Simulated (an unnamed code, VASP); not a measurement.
AlPCl2: VASP beside the unnamed code

```xyz
4
Lattice="4.0085 0.0000 0.0000 -2.0042 3.4714 0.0000 0.0000 0.0000 33.9600" Properties=species:S:1:pos:R:3 pbc="T T T"
Al    0.0000    2.3143   16.3973
P     2.0042    1.1571   15.6612
Cl    0.0000    2.3143   18.4967
Cl    2.0042    1.1571   13.5848
```

Change from the starting cell: biaxial strain +0.020, atoms relaxed.

Alike in both runs: functional PBE; dispersion D3(BJ); k mesh 9 × 9 × 1; occupations gaussian, width 0.02 eV; no spin polarisation.

The unnamed code relaxed the structure, and its values are those at the end. VASP's run is a single point on that final structure, the one shown.

```csv
,VASP,unnamed code
version,VASP 6.6.1,unnamed code
potentials or method,"VASP PAW PBE potentials, release 64 (Al, P, Cl)","scalar-relativistic, plane waves, PAW"
plane-wave cutoff (eV),520,420
valence electrons in the cell,22,22
```

|  | VASP | unnamed code | unnamed code less VASP |
| --- | --- | --- | --- |
| gap on the k mesh at the Fermi level (eV) | 1.90 | 1.90 | -0.002 |
| least direct gap on the mesh (eV) | 1.90 | 1.90 | -0.002 |
| rms of the force components (eV/Å) | 0.038 | 0.003 | -0.0350 |

With one functional, cell and mesh, what is left measures potentials, basis and numerics. The unnamed code warned: «stress_scf_threshold_loose».
